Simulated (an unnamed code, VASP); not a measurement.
# RuS2 in two plane-wave programs

One calculation is typed for both programs; each brings its own data sets. How far apart do they land? Of the first pair: The structure shown is the start of the unnamed-code relaxation below; VASP solves that cell, so the two are compared at the walk's first step.

Main program and level: unnamed code; plane waves, with VASP 6.6.1 beside it; PBE.

## Step 1: Set-up

The cell holds 3 atoms: 1 Ru and 2 S. Cell: a = 3.458 Å, b = 3.458 Å, c = 29.617 Å, α = 90.0°, β = 90.0°, γ = 120.0°. Vacuum lies along c. The height across the vacuum is the one that the program set for its solve, not the one typed.

## Step 2: unnamed code: relaxation, PBE

The unnamed code runs on its default PAW (the set named soft_2) files.

The two programs are compared at the cell with which this relaxation starts, whose forces are those of its first step.

Contents of input.yaml:

```yaml
crystal:
  lattice:
    - [3.458, 0.0, 0.0]
    - [-1.729, 2.9947158463, 0.0]
    - [0.0, 0.0, 18.9085932453]
  atoms:
    - { symbol: Ru, position: [0.0, 0.0, 0.5] }
    - { symbol: S, position: [0.3333333333, 0.6666666667, 0.5769119418] }
    - { symbol: S, position: [0.6666666667, 0.3333333333, 0.4230880582] }
  periodic: [true, true, false]
kpoints:
  mp_grid: { grid: [9, 9, 1] }
hamiltonian:
  xc: pbe
scf:
  occupations: { method: fermi_dirac, width: 0.02 }
relax:
  f_tol: 0.01
  max_steps: 80
  cell: {}
```

Started as:

```sh
> dft run input.yaml --threads 8 --pin off --max-ram 14745MiB --backend cpu --events-out ev --progress --plain --runs-dir out
```

Numbers of over 12 decimals in the logs are rounded to 6 here.

The log of the run:

```text
Warning: crystal.periodic: the lattice vector that does not repeat stood 0.000° off the slab's normal, 18.909 Å along it as the deck builds it. The run solves the slab on a vector along the normal, 29.617 Å long, with every atom where it was (on the deck's vector they left 16.00 Å outside them, and the widest stretch free of ions among them is 1.45 Å). A fractional position that the run reports is one of the run's ce [...]
crystal.periodic: the lattice vector that does not repeat stood 0.000° off the slab's normal, 18.909 Å along it as the deck builds it. The run solves the slab on a vector along the normal, 29.617 Å long, with every atom where it was (on the deck's vector they left 16.00 Å outside them, and the widest stretch free of ions among them is 1.45 Å). A fractional position that the run reports is one of the run's cell, which [...]
Engine: dft, aarch64-unknown-linux-gnu
Pseudopotentials: kind: paw
Pseudopotential: Ru, paw, valence charge 16, recommended cutoff 420 eV (normal), Ru.paw
Pseudopotential: S, paw, valence charge 6, recommended cutoff 420 eV (normal), S.paw
Functional definition: PBE
  parameter kappa = 0.804
  parameter beta = 0.066725
  exchange = pbe_x(kappa = kappa, mu = beta*pi^2/3)
  correlation = pbe_c(beta = beta)
Crystal: 3 atoms, lattice volume = 306.708 Å³
Basis set: ecut = 420 eV, 5973 PW (Γ), exchange–correlation on 48×48×400 points (8 copies of the dense FFT grid, shifted against one another)
Bands: 18, of which v1, the nominal top of the filled ones, is band 14 counted from 1 (13 counted from 0)
Symmetry: 12 space group operations
Space group: P-3m1 (ITA 164), of the structure as read, at distance tolerance 6.7e-5 Å
k-points: 12 of 81
Non-local potential: Ru, projectors of the file, l = 0: 3, l = 1: 2, l = 2: 2, l = 3: 1
Non-local potential: S, projectors of the file, l = 0: 2, l = 1: 2, l = 2: 2
PAW form: soft (Blöchl's): semilocal exchange-correlation on the pseudo side does not see the compensation charge
PAW one-centre angular grid: Ru, 590 points (default); XC on 64 Gauss nodes
PAW one-centre angular grid: S, 110 points (default); XC on 64 Gauss nodes
Initial density: superposition of atomic densities (neutral atoms: chi_scale 0, normalization atom), corrected by the library's trained network
Initial wavefunctions: pseudopotential atomic-orbital guess
Functional: x = pbe(κ = 0.804, μ = 0.219515), c = pbe(β = 0.066725)
SCF iter   1: F=—  HF=-7682.905554 eV  |F-HF|=—  |Δ(HF+E_count)|=         —  Δρ=3.48e-3  dr2=3.75e-2  ethr=1.77e-3  ⟨swp⟩=13.6  Hψ=1907  notcnv=0
preconditioner: auto → LDOS  [metal: Δε(μ)=0.008 eV  Ē_g=7.369 eV  σ=0.020 eV  W_gap=0.10  n_scr=16 (ndim 8)  ℏωp=9.5 eV  f_vac=0.773  D(μ)=13.98/eV (n_scr^D=140)  β→1.0]
SCF iter   2: F=—  HF=-7682.904177 eV  |F-HF|=—  |Δ(HF+E_count)|=   1.38e-3  Δρ=2.88e-3  dr2=3.61e-2  ethr=1.34e-4  ⟨swp⟩=4.7  Hψ=592  notcnv=0
[...]
SCF iter   3: F=—  HF=-7683.214490 eV  |F-HF|=—  |Δ(HF+E_count)|=   1.03e-3  Δρ=1.34e-3  dr2=1.26e-2  ethr=1.69e-5  ⟨swp⟩=4.1  Hψ=506  notcnv=0
SCF iter   4: F=—  HF=-7683.214309 eV  |F-HF|=—  |Δ(HF+E_count)|=   1.81e-4  Δρ=1.01e-3  dr2=3.77e-3  ethr=9.96e-6  ⟨swp⟩=3.2  Hψ=460  notcnv=0
SCF iter   5: F=—  HF=-7683.214179 eV  |F-HF|=—  |Δ(HF+E_count)|=   1.30e-4  Δρ=3.18e-4  dr2=4.60e-4  ethr=2.98e-6  ⟨swp⟩=3.2  Hψ=434  notcnv=0
SCF iter   6: F=—  HF=-7683.214178 eV  |F-HF|=—  |Δ(HF+E_count)|=   8.96e-7  Δρ=1.72e-4  dr2=1.11e-4  ethr=3.64e-7  ⟨swp⟩=3.5  Hψ=557  notcnv=0
SCF iter   7: F=—  HF=-7683.214098 eV  |F-HF|=—  |Δ(HF+E_count)|=   7.97e-5  Δρ=2.79e-5  dr2=4.25e-6  ethr=8.81e-8  ⟨swp⟩=3.7  Hψ=531  notcnv=0
SCF iter   8: F=—  HF=-7683.214097 eV  |F-HF|=—  |Δ(HF+E_count)|=   7.95e-7  Δρ=1.20e-5  dr2=6.53e-7  ethr=3.36e-9  ⟨swp⟩=3.6  Hψ=536  notcnv=0
SCF iter   9: F=-7683.214098 eV  HF=-7683.214098 eV  |F-HF|=1.07e-7  |Δ(HF+E_count)|=   5.81e-7  Δρ=1.68e-6  dr2=1.10e-8  ethr=2.37e-10  ⟨swp⟩=6.2  Hψ=973  notcnv=0
SCF 2 converged in 9 iterations: F = -7683.214098 eV  dr2 = 1.10e-8
relax step   2: F+E_penalty+E_count = -7683.21409785 eV  Δ(F+E_penalty+E_count) = -3.120e-1 eV  max|allowed force component| = 2.196e-1 eV/Å  Δτ_max = 0.1864 Å  P = +1.203 N/m  Ω = 304.692 Å³  energy of the carried Pulay correction = +4.429e-5 eV  fix = [c, alpha, beta]  reactions: c +0.000 N/m  (9 SCF iters, dr2 threshold 3.00e-7 eV, accepted)
[...]
relax step   3: F+E_penalty+E_count = -7683.21925566 eV  Δ(F+E_penalty+E_count) = -5.158e-3 eV  max|allowed force component| = 5.219e-2 eV/Å  Δτ_max = 0.0145 Å  P = -0.052 N/m  Ω = 307.043 Å³  energy of the carried Pulay correction = -7.348e-6 eV  fix = [c, alpha, beta]  reactions: c -0.000 N/m  (7 SCF iters, dr2 threshold 3.00e-7 eV, accepted)
[...]
relax step   4: F+E_penalty+E_count = -7683.21955180 eV  Δ(F+E_penalty+E_count) = -2.961e-4 eV  max|allowed force component| = 1.737e-3 eV/Å  Δτ_max = 0.0064 Å  P = +0.003 N/m  Ω = 307.685 Å³  energy of the carried Pulay correction = -2.136e-5 eV  fix = [c, alpha, beta]  reactions: c +0.000 N/m  (6 SCF iters, dr2 threshold 1.70e-7 eV, accepted)
[...]
relax step   5: F+E_penalty+E_count = -7683.21957612 eV  Δ(F+E_penalty+E_count) = -2.432e-5 eV  max|allowed force component| = 1.719e-3 eV/Å  Δτ_max = 0.0000 Å  P = +0.004 N/m  Ω = 307.685 Å³  fix = [c, alpha, beta]  reactions: c +0.000 N/m  stress off target by 4.40e-3 N/m on what of the cell is left free  SCF on the basis re-selected at this cell (its energy is not comparable with the rows above)  (8 SCF iters)
basis re-selected at this cell: Δ(F+E_penalty+E_count) = -2.432e-5 eV, ΔP = +0.002 N/m vs the last step (what re-selecting the basis moved, of the pressure what is left beyond the Pulay correction that the steps carried, after the strain that the cell walked since its last selection, with what the two solves' SCF thresholds leave and, on support functions, any second-order correction that the steps lacked; it is no m [...]
SCF converged after 8 iterations
Free energy (F): -7683.219576 eV
Harris-Foulkes:  -7683.219576 eV  (|F-HF|=7.28e-12)
Internal energy: -7683.207196 eV  (E = F + TS)
E sigma→0 (E₀):  -7683.213386 eV
Entropy (-TS):   -0.012380 eV (-4.127 meV/atom)
Fermi energy:    -5.572672 eV
--- Per-component energies (eV) ---
  E_band       = -658.039904
  E_kinetic    = 725.852153
  E_local      = -45038.087962  (includes V_loc(G=0)·N_el)
  E_nonlocal   = 401.359286
  E_hartree    = 21948.187171
  E_xc         = -382.931481
  E_vxc        = -411.624741  (∫ρ·V_xc dr)
  E_paw        = -4661.595541  (= ΣΔE_a)
  E_vpaw       = -231.912701  (= ΣTr[D̂ρ^β])
  E_aug_tail   = -0.000180  (compensation charges beyond the density's cutoff)
  E_ewald      = 19324.009359
  E_smearing   = -0.012380  (= −TS)
  E_closure    = -0.000000  (closes the sum)
  Σ components = -7683.219576   (vs F -7683.219576, Δ=0.00e0)
--- Forces (eV/Å), atoms counted from 1 ---
  atom   1  Ru     0.00000000     0.00000000     0.00000000
  atom   2  S      0.00000000    -0.00000000    -0.00171869
  atom   3  S      0.00000000     0.00000000     0.00171869
  max |Σ_I F_I| component: 4.63e-18 eV/Å
--- 2D stress c σ (N/m, compression-positive) ---
        0.004401      -0.000000      -0.000000
       -0.000000       0.004401      -0.000000
       -0.000000      -0.000000       0.000000
  P = ½ c Tr σ = 0.0044 N/m
--- Relaxed structure (4 steps of the walk, 4 accepted, 1 SCFs on fresh bases) ---
  F+E_penalty+E_count = -7683.21957612 eV   max|allowed force component| = 1.719e-3 eV/Å   (the final SCF, on the basis selected at the relaxed cell)
  cell:  # Å, volume = 307.6845 Å³
    - [3.463503, 0, 0]
    - [-1.731752, 2.999482, 0]
    - [0, 0, 29.617186]
  atoms:
    - { symbol: Ru, position: [0, 0, 0.319217] }
    - { symbol: S, position: [0.333333, 0.666667, 0.362300] }
    - { symbol: S, position: [0.666667, 0.333333, 0.276133] }
```

Wall time 5.2 s (8 threads of Arm Neoverse V1, shared host); peak memory 0.67 GiB.

## Step 3: VASP: single point, PBE, start cell, pair 1

The same cell, functional, mesh and smearing now go to VASP, with its own data sets.

Lines of VASP's logs that name or quote its potential files are left out.

Contents of INCAR:

```
SYSTEM = RuS2
PREC = Accurate
ENCUT = 400
EDIFF = 1E-06
NELM = 120
ISMEAR = -1
SIGMA = 0.02
LREAL = .FALSE.
ALGO = Normal
GGA = PE
NBANDS = 19
LASPH = .TRUE.
LORBIT = 11
LWAVE = .FALSE.
LCHARG = .FALSE.
ISIF = 2
LDIPOL = .TRUE.
IDIPOL = 3
DIPOL = 0.5 0.5 0.319
LVHAR = .TRUE.
GGA_COMPAT = .FALSE.
NELMDL = -8
```

Contents of POSCAR:

```
RuS2
1.0
    3.4580000000      0.0000000000      0.0000000000
   -1.7290000000      2.9947160000      0.0000000000
    0.0000000000      0.0000000000     29.6171860000
Ru S
1 2
Direct
    0.0000000000      0.0000000000      0.3192165859
    0.3333332777      0.6666665554      0.3683196979
    0.6666667223      0.3333334446      0.2701134402
```

Contents of KPOINTS:

```
Automatic mesh
0
Gamma
9 9 1
0 0 0
```

The projector-augmented-wave data sets are Ru_pv and S (PBE family, release 64).

Started as:

```sh
> mpirun -np 1 vasp_std
```

The log of the run:

```text
[banner, memory and clock lines left out]
running    1 mpi-ranks, on    1 nodes
 distrk:  each k-point on    1 cores,    1 groups
 distr:  one band on    1 cores,    1 groups

 POSCAR found type information on POSCAR RuS
 POSCAR found :  2 types and       3 ions
 LDA part: xc-table for (Slater+PW92), standard interpolation
 POSCAR, INCAR and KPOINTS ok, starting setup
 FFT: planning ... GRIDC
 FFT: planning ... GRID_SOFT
 FFT: planning ... GRID
 WAVECAR not read
 entering main loop
       N       E                     dE             d eps       ncg     rms          rms(c)
DAV:   1     0.121219948252E+03    0.12122E+03   -0.10801E+04   648   0.815E+02
DAV:   2    -0.776978854981E+01   -0.12899E+03   -0.12685E+03   637   0.185E+02
DAV:   3    -0.188025479259E+02   -0.11033E+02   -0.10806E+02   628   0.504E+01
DAV:   4    -0.190160236503E+02   -0.21348E+00   -0.21321E+00   589   0.789E+00
DAV:   5    -0.190232907019E+02   -0.72671E-02   -0.72667E-02   692   0.135E+00
DAV:   6    -0.190233308689E+02   -0.40167E-04   -0.40167E-04   597   0.106E-01
DAV:   7    -0.190233323399E+02   -0.14710E-05   -0.14712E-05   687   0.164E-02
DAV:   8    -0.190233323531E+02   -0.13198E-07   -0.13054E-07   469   0.182E-03    0.154E+01
DAV:   9    -0.199863627937E+02   -0.96303E+00   -0.35980E+01   495   0.332E+01    0.141E+01
DAV:  10    -0.177718168452E+02    0.22145E+01   -0.18587E+01   480   0.296E+01    0.587E+00
DAV:  11    -0.175611100438E+02    0.21071E+00   -0.13529E+00   504   0.769E+00    0.131E+00
DAV:  12    -0.175570245224E+02    0.40855E-02   -0.36593E-02   540   0.116E+00    0.515E-01
DAV:  13    -0.175557810235E+02    0.12435E-02   -0.55541E-03   590   0.440E-01    0.209E-01
DAV:  14    -0.175553403599E+02    0.44066E-03   -0.25525E-03   534   0.329E-01    0.117E-01
[...]
DAV:  20    -0.175552492573E+02   -0.83127E-04   -0.60747E-06   482   0.981E-03    0.391E-03
DAV:  21    -0.175552890037E+02   -0.39746E-04   -0.17272E-06   468   0.624E-03    0.140E-03
DAV:  22    -0.175553052164E+02   -0.16213E-04   -0.36432E-07   438   0.256E-03    0.987E-04
DAV:  23    -0.175553151814E+02   -0.99651E-05   -0.48787E-07   447   0.210E-03    0.367E-04
DAV:  24    -0.175553203904E+02   -0.52090E-05   -0.10675E-07   362   0.104E-03    0.232E-04
DAV:  25    -0.175553227776E+02   -0.23872E-05   -0.49516E-08   334   0.624E-04    0.142E-04
DAV:  26    -0.175553245217E+02   -0.17441E-05   -0.44148E-08   331   0.546E-04    0.123E-04
DAV:  27    -0.175553247551E+02   -0.23339E-06   -0.26993E-09   318   0.212E-04
   1 F= -.17555325E+02 E0= -.17546531E+02  d E =-.175869E-01
```

(Part 1 of 2 ends here.)

[Lines on the potential files, build, host, timing and source positions are cut from VASP's logs without a mark.]

[Logs are printed without paths, hosts, clocks, repeated set-up lines and the standing remarks that a program may print on its own settings, such as how far it seeks lower states.]

[Hosts, paths, dates, database ids (printed as entryN), source tags and the programs' standing remarks are cut or masked in the printed files.]

[VASP runs that did not converge can be left out without a line of their own.]
